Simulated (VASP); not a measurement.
Calculation: PBE GGA, VASP's PBE PAW potentials (set 64) (plane waves; VASP).

VASP input:

**POSCAR**
```
MgI2
1.0
  2.0818040000  -3.6589560000   0.0000000000
  2.0818040000   3.6589560000   0.0000000000
  0.0000000000   0.0000000000   6.9311230000
Mg I
1 2
Cart
  0.0000000000   0.0000000000   0.0000000000
  2.0818040000   1.2196544393   1.6773317660
  2.1302600699  -1.2196544393   5.2537912340
```

**KPOINTS**
```
Automatic mesh
0
Gamma
6 6 3
0 0 0
```

INCAR:
```
ALGO  =  Normal
EDIFF  =  1E-6
ENCUT  =  400
GGA  =  PE
ISIF  =  2
ISMEAR  =  0
LASPH  =  .TRUE.
LCHARG  =  .FALSE.
LMAXMIX  =  4
LREAL  =  .FALSE.
LWAVE  =  .FALSE.
NELECT  =  15.5
NELM  =  100
PREC  =  Accurate
SIGMA  =  0.05
SYSTEM  =  MgI2
```

POTCAR, in this order: Mg I (PBE.64 set). Program: vasp_std.

The cell is charged (half an electron removed per formula unit), with a uniform compensating background. Its energy and pressure therefore depend on the arbitrary zero of the average potential and are not those of real MgI2, and the holes in the valence band say nothing about the gap of the neutral compound. Unless said otherwise, spin-orbit coupling is left out, though it shifts the bands of the heavy elements here.

Problem. Predict the energy per atom (σ→0), pressure, largest force.

Solution. 
```json
{
 "energy per atom (σ→0)": "-277.5 kJ/mol of atoms",
 "pressure": "-6.42 GPa",
 "largest_force": "0.083 eV/Å"
}
```

OSZICAR:
```
...
DAV:   6    -0.865178910938E+01    0.16600E-01   -0.75582E-02  1528   0.161E+00    0.244E+00
DAV:   7    -0.863485327261E+01    0.16936E-01   -0.11754E-01  1456   0.207E+00    0.298E-01
DAV:   8    -0.863197672267E+01    0.28765E-02   -0.73828E-03  1536   0.535E-01    0.206E-01
DAV:   9    -0.863175900500E+01    0.21772E-03   -0.15527E-03  1640   0.226E-01    0.477E-02
DAV:  10    -0.863176020357E+01   -0.11986E-05   -0.71451E-05  1616   0.528E-02    0.535E-02
DAV:  11    -0.863177288607E+01   -0.12682E-04   -0.21788E-05  1532   0.360E-02    0.126E-02
DAV:  12    -0.863177289138E+01   -0.53097E-08   -0.29622E-06  1568   0.112E-02
   1 F= -.86317729E+01 E0= -.86296832E+01  d E =-.417929E-02
```

The compound is MgI2 in the 1T layered structure. The cell was not relaxed at this level and is slightly distorted from hexagonal, and atoms are displaced from their ideal sites. The k-mesh is coarse (spacing up to 0.30 per Å, 2π included), so the numbers may not be converged in it. The run is one of a series of settings (NELECT = 15.5 against the base run), some of them coarse on purpose.
